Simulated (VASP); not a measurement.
These are PBEsol GGA, VASP's PBE PAW potentials (set 64) (plane waves; VASP) values and carry that method's errors.

VASP ran on this input.

### INCAR
```
ALGO = Normal
EDIFF = 1E-7
ENCUT = 400
GGA = PS
ISIF = 2
ISMEAR = -5
LASPH = .True.
LCHARG = .True.
LMAXMIX = 6
LORBIT = 11
LREAL = .False.
LWAVE = .False.
NEDOS = 601
NELM = 100
PREC = Accurate
SYSTEM = HgSe
```

**KPOINTS**
```
Automatic mesh
0
Gamma
12 12 12
0 0 0
```

File POSCAR:
```
HgSe
1
    0.0000000000     3.0716953938     3.0716953938
    3.0716953938     0.0000000000     3.0716953938
    3.0716953938     3.0716953938     0.0000000000
Hg Se
1 1
Direct
  0.0000000000   0.0000000000   0.0000000000
  0.2500000000   0.2500000000   0.2500000000
```

POTCAR, in this order: Hg Se (PBE.64 set). Program: vasp_std.

Output of the run:

### OSZICAR
```
       N       E                     dE             d eps       ncg     rms          rms(c)
DAV:   1     0.972836607024E+02    0.97284E+02   -0.75335E+03  1904   0.998E+02
DAV:   2    -0.117039812418E+01   -0.98454E+02   -0.94466E+02  2147   0.257E+02
DAV:   3    -0.510161179161E+01   -0.39312E+01   -0.39168E+01  2172   0.529E+01
DAV:   4    -0.512109981721E+01   -0.19488E-01   -0.19486E-01  2077   0.381E+00
DAV:   5    -0.512120594507E+01   -0.10613E-03   -0.10613E-03  2157   0.267E-01    0.770E+00
DAV:   6    -0.482480920382E+01    0.29640E+00   -0.63438E-01  2503   0.125E+01    0.600E+00
DAV:   7    -0.481298416747E+01    0.11825E-01   -0.13095E-01  2002   0.302E+00    0.271E+00
DAV:   8    -0.481062772569E+01    0.23564E-02   -0.17053E-02  1972   0.189E+00    0.212E-01
DAV:   9    -0.481031618925E+01    0.31154E-03   -0.21978E-03  2207   0.753E-01    0.665E-02
DAV:  10    -0.481030637005E+01    0.98192E-05   -0.16204E-04  1947   0.165E-01    0.302E-02
DAV:  11    -0.481031319642E+01   -0.68264E-05   -0.45644E-05  2007   0.867E-02    0.211E-02
DAV:  12    -0.481031162602E+01    0.15704E-05   -0.81189E-06  2040   0.414E-02    0.630E-03
DAV:  13    -0.481031166163E+01   -0.35610E-07   -0.72941E-07  1997   0.624E-03
   1 F= -.48103117E+01 E0= -.48103117E+01  d E =0.000000E+00
```

OUTCAR:
```
------------------------ aborting loop because EDIFF is reached ----------------------------------------
  FORCE on cell =-STRESS in cart. coord.  units (eV):
  Direction    XX          YY          ZZ          XY          YZ          ZX
  --------------------------------------------------------------------------------------
  Total        0.0012375      0.0012375      0.0012375     -0.0000000     -0.0000000     -0.0000000
  in kB        0.0342060      0.0342060      0.0342060     -0.0000000     -0.0000000     -0.0000000
  external PRESSURE =       0.0342060 kB  Pullay stress =       0.0000000 kB
  volume of cell :       57.96
      direct lattice vectors                 reciprocal lattice vectors
     0.000000000  3.071695394  3.071695394    -0.162776557  0.162776557  0.162776557
     3.071695394  0.000000000  3.071695394     0.162776557 -0.162776557  0.162776557
     3.071695394  3.071695394  0.000000000     0.162776557  0.162776557 -0.162776557
  FREE ENERGIE OF THE ION-ELECTRON SYSTEM (eV)
  ---------------------------------------------------
  free  energy   TOTEN  =        -4.8103116616 eV

  energy  without entropy=       -4.8103116616  energy(sigma->0) =       -4.81031166

 total charge

# of ion       s       p       d       tot
------------------------------------------
    1        0.711   0.394   9.380  10.485
    2        1.466   2.280   0.033   3.779
--------------------------------------------------
tot          2.176   2.674   9.413  14.264
```
(Selected blocks of OUTCAR.)

For a metal the tetrahedron method with Blöchl corrections gives inexact stress and forces.

The compound is HgSe in the zinc blende structure. It was relaxed first.
